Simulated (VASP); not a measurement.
Calculation: LDA (Ceperley-Alder, Perdew-Zunger), VASP's LDA PAW potentials (set 64) (plane waves; VASP 6.6.1).

The input files of a VASP run:

### INCAR
```
PREC=Accurate
ALGO=Normal   ! blocked Davidson
NELM=100   ! most electronic steps
LWAVE=.FALSE.
LASPH=.TRUE.
SIGMA=0.05   ! width (eV)
ENCUT=520
SYSTEM=Sb
EDIFF=1E-7
LORBIT=11
ICHARG=11   ! fixed density
ISMEAR=0   ! Gaussian
LMAXMIX=4
LCHARG=.FALSE.
LREAL=.FALSE.
```

**POSCAR**
```
Sb
1
    3.8654076397    -2.1504900945    -0.0277053295
    3.8654076397     2.1504900945    -0.0277053295
    2.6943415543     0.0000000000     3.5081723969
Sb
2
Direct
  0.2360310242   0.2360310242   0.2360310242
  0.7639689758   0.7639689758   0.7639689758
```

**KPOINTS**
```
k-points along high-symmetry lines
12
Line-mode
Reciprocal
  0.000000   0.000000   0.000000 ! GAMMA
 -0.500000  -0.500000  -0.500000 ! T

 -0.500000  -0.500000  -0.500000 ! T
 -0.239794  -0.760206  -0.500000 ! H_2

  0.239793  -0.500000  -0.239793 ! H_0
 -0.000000  -0.500000  -0.000000 ! L

 -0.000000  -0.500000  -0.000000 ! L
  0.000000   0.000000   0.000000 ! GAMMA

  0.000000   0.000000   0.000000 ! GAMMA
  0.369897  -0.369897   0.000000 ! S_0

 -0.000000  -0.630103  -0.369897 ! S_2
  0.000000  -0.500000  -0.500000 ! F

  0.000000  -0.500000  -0.500000 ! F
  0.000000   0.000000   0.000000 ! GAMMA
```

POTCAR, in this order: Sb (LDA.64 set). Program: vasp_std. Read from the step before: CHGCAR.

What VASP printed:

File OSZICAR:
```
       N       E                     dE             d eps       ncg     rms          rms(c)
DAV:   1     0.430042110002E+02    0.43004E+02   -0.36497E+03  1512   0.867E+02
DAV:   2    -0.538896457183E+01   -0.48393E+02   -0.47300E+02  2162   0.123E+02
DAV:   3    -0.739270724693E+01   -0.20037E+01   -0.19170E+01  1974   0.304E+01
DAV:   4    -0.741196310484E+01   -0.19256E-01   -0.18125E-01  1934   0.318E+00
DAV:   5    -0.741210063654E+01   -0.13753E-03   -0.13751E-03  1780   0.282E-01
DAV:   6    -0.741210256998E+01   -0.19334E-05   -0.19336E-05  1935   0.293E-02
DAV:   7    -0.741210260808E+01   -0.38097E-07   -0.38317E-07  1876   0.344E-03
   1 F= -.74121026E+01 E0= -.74117144E+01  d E =-.776399E-03
```

OUTCAR:
```
 val. band max:        7.2116505410   @ k =  -0.4763  -0.5237  -0.5000

 cond. band min:       7.2898065492   @ k =   0.0000  -0.5000   0.0000



 k-point     1 :       0.0000    0.0000    0.0000
  band No.  band energies     occupation
      1      -5.4063      2.00000
      2       2.7763      2.00000
      3       5.4863      2.00000
      4       5.6274      2.00000
      5       5.6274      2.00000
      6       9.8096      0.00000
      7      10.3019      0.00000
      8      10.3019      0.00000
      9      12.4130      0.00000

 k-point     2 :      -0.0455   -0.0455   -0.0455
  band No.  band energies     occupation
      1      -5.3858      2.00000
      2       2.6394      2.00000
      3       5.5827      2.00000
      4       5.6317      2.00000
      5       5.6317      2.00000
      6       9.7847      0.00000
      7      10.2190      0.00000
      8      10.2190      0.00000
      9      12.4435      0.00000

 k-point     3 :      -0.0909   -0.0909   -0.0909
  band No.  band energies     occupation
      1      -5.3244      2.00000
      2       2.2840      2.00000
      3       5.6452      2.00000
      4       5.6452      2.00000
      5       5.8158      2.00000
      6       9.7132      0.00000
      7       9.9925      0.00000
      8       9.9925      0.00000
      9      12.3299      0.00000

 k-point     4 :      -0.1364   -0.1364   -0.1364
  band No.  band energies     occupation
      1      -5.2228      2.00000
      2       1.8042      2.00000
      3       5.6692      2.00000
      4       5.6692      2.00000
      5       6.0905      2.00000
      6       9.6013      0.00000
      7       9.6719      0.00000
      8       9.6719      0.00000
      9      12.2007      0.00000

 k-point     5 :      -0.1818   -0.1818   -0.1818
  band No.  band energies     occupation
      1      -5.0819      2.00000
      2       1.2655      2.00000
      3       5.7056      2.00000
      4       5.7056      2.00000
...
```

The density is held fixed in this step, so its total energy and stress have no physical meaning. Unless said otherwise, spin-orbit coupling is left out, though it shifts the bands of the heavy elements here.

The compound is Sb in the a7 structure. It was relaxed first. The band edges printed above are only those found along this path. Antimony is a semimetal, and its carrier pockets can lie off these lines, so the small gap between the two edges doesn't show that the crystal is a semiconductor.
